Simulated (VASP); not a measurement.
```yaml
crystal:
  lattice:
    - [0.00000, 2.98655, 2.98655]
    - [2.98655, 0.00000, 2.98655]
    - [2.98655, 2.98655, 0.00000]
  atoms:
    - { symbol: V, position: [0.00000, 0.00000, 0.00000], spin: 2.0 }
    - { symbol: Se, position: [0.25000, 0.25000, 0.25000] }
    - { symbol: Se, position: [0.75000, 0.75000, 0.75000] }
```

The base run (VASP): PBE GGA, plane waves, VASP's PBE PAW potentials (set 64). Numerical set-up: 400 eV cut-off, 6×6×6 Γ-centred mesh, Gaussian smearing of 0.050 eV, potentials V_sv Se.

The k-point mesh is varied through two settings, its spacing (KSPACING) and its centring (KGAMMA), so differences between rows with unlike KGAMMA aren't due to spacing alone. ΔE counts from the most expensive setting. The base run took about 50 core-seconds. The timings are rough (shared machines, no repeats); factors under 2 mean little.

Pressures at a finite cut-off, here 400 eV, hold a Pulay part, which wasn't tested here.

| setting | cost over the base run | electronic steps | ΔE (meV/atom) | pressure (GPa) |
|---|---|---|---|---|
| KGAMMA = .FALSE., KSPACING = 0.6, KPOINTS file removed | within a factor of 2 | 17 | -14.3 | 11.72 |
| KGAMMA = .TRUE., KSPACING = 0.5, KPOINTS file removed | within a factor of 2 | 17 | 20.5 | 12.41 |
| KGAMMA = .FALSE., KSPACING = 0.4, KPOINTS file removed | within a factor of 2 | 17 | -13.7 | 11.55 |
| base run | reference | 17 | -4.9 | 11.74 |
| KGAMMA = .TRUE., KSPACING = 0.25, KPOINTS file removed | within a factor of 2 | 17 | -1.7 | 11.84 |
| KGAMMA = .TRUE., KSPACING = 0.2, KPOINTS file removed | about 2 times | 17 | 0.0 | 11.87 |

Left out are runs that failed, have no time on record or changed the cell.

The structure was generated: VSe2 was put into the fluorite type (Fm-3m), which need not be its known phase. The cell was not relaxed at this level.
